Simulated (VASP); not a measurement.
These are PBE GGA with D3 dispersion (Becke-Johnson damping), VASP's PBE PAW potentials (set 64) (plane waves; VASP) values and carry that method's errors.

VASP input:

### KPOINTS
```
Automatic mesh
0
Gamma
8 8 8
0 0 0
```

POSCAR:
```
SrTe
1
    0.0000000000     3.3123230542     3.3123230542
    3.3123230542    -0.0000000000     3.3123230542
    3.3123230542     3.3123230542     0.0000000000
Sr Te
1 1
Direct
  0.0000000000   0.0000000000   0.0000000000
  0.5000000000   0.5000000000   0.5000000000
```

INCAR:
```
! general
SYSTEM  = SrTe
PREC    = Accurate
ENCUT   = 520   ! plane-wave cut-off (eV)
LREAL   = .FALSE.
LASPH   = .TRUE.   ! aspherical one-centre terms

! electronic loop
EDIFF   = 1E-7
NELM    = 100
ALGO    = Normal   ! blocked Davidson
LMAXMIX = 4

! smearing
ISMEAR  = -5

! functional
GGA     = PE
IVDW    = 12   ! D3, Becke-Johnson

! ions
ISIF    = 2   ! forces and stress, cell fixed

! output
LWAVE   = .FALSE.
LCHARG  = .TRUE.
LORBIT  = 11   ! lm-projected
NEDOS   = 601
```

POTCAR, in this order: Sr_sv Te (PBE.64 set). Program: vasp_std.

Output of the run:

File OSZICAR:
```
       N       E                     dE             d eps       ncg     rms          rms(c)
DAV:   1     0.699378496054E+02    0.69938E+02   -0.69963E+03   696   0.116E+03
DAV:   2    -0.376957715191E+01   -0.73707E+02   -0.69062E+02   844   0.202E+02
DAV:   3    -0.813560248666E+01   -0.43660E+01   -0.43369E+01   984   0.439E+01
DAV:   4    -0.833466257957E+01   -0.19906E+00   -0.19884E+00  1080   0.900E+00
DAV:   5    -0.833896643670E+01   -0.43039E-02   -0.43037E-02   948   0.126E+00    0.157E+01
DAV:   6    -0.824792791686E+01    0.91039E-01   -0.18130E-01   844   0.258E+00    0.947E+00
DAV:   7    -0.825290701865E+01   -0.49791E-02   -0.20906E-01   960   0.316E+00    0.897E-01
DAV:   8    -0.825220890257E+01    0.69812E-03   -0.24767E-02   832   0.814E-01    0.281E-01
DAV:   9    -0.825245796466E+01   -0.24906E-03   -0.84623E-04   924   0.238E-01    0.877E-02
DAV:  10    -0.825263585113E+01   -0.17789E-03   -0.13994E-04   812   0.837E-02    0.217E-02
DAV:  11    -0.825265920342E+01   -0.23352E-04   -0.26549E-05   896   0.357E-02    0.226E-02
DAV:  12    -0.825265953062E+01   -0.32720E-06   -0.18037E-06   952   0.785E-03    0.186E-03
DAV:  13    -0.825265955177E+01   -0.21143E-07   -0.13763E-07   824   0.250E-03
   1 F= -.89410895E+01 E0= -.89410895E+01  d E =0.000000E+00
```

### OUTCAR
```
------------------------ aborting loop because EDIFF is reached ----------------------------------------
 Edisp (eV)   -0.68843
  FORCE on cell =-STRESS in cart. coord.  units (eV):
  Direction    XX          YY          ZZ          XY          YZ          ZX
  --------------------------------------------------------------------------------------
  Total      -0.00439    -0.00439    -0.00439     0.00000     0.00000     0.00000
  in kB      -0.09668    -0.09668    -0.09668     0.00000     0.00000     0.00000
  external pressure =       -0.10 kB  Pullay stress =        0.00 kB
  volume of cell :       72.68
      direct lattice vectors                 reciprocal lattice vectors
     0.000000000  3.312323054  3.312323054    -0.150951460  0.150951460  0.150951460
     3.312323054  0.000000000  3.312323054     0.150951460 -0.150951460  0.150951460
     3.312323054  3.312323054  0.000000000     0.150951460  0.150951460 -0.150951460
 POSITION                                       TOTAL-FORCE (eV/Angst)
 -----------------------------------------------------------------------------------
      0.00000      0.00000      0.00000        -0.000000      0.000000     -0.000000
      3.31232      3.31232      3.31232         0.000000     -0.000000      0.000000
 -----------------------------------------------------------------------------------
    total drift:                                0.000000      0.000000      0.000000
  FREE ENERGIE OF THE ION-ELECTRON SYSTEM (eV)
  ---------------------------------------------------
  free  energy   TOTEN  =        -8.9410895093 eV

  energy  without entropy=       -8.9410895093  energy(sigma->0) =       -8.94108951

 total charge

# of ion       s       p       d       tot
------------------------------------------
    1        2.010   5.774   0.196   7.981
    2        1.337   2.158   0.004   3.499
--------------------------------------------------
tot          3.347   7.933   0.200  11.480
```
(Selected blocks of OUTCAR.)

The compound is SrTe in the rock salt structure. It was relaxed first.
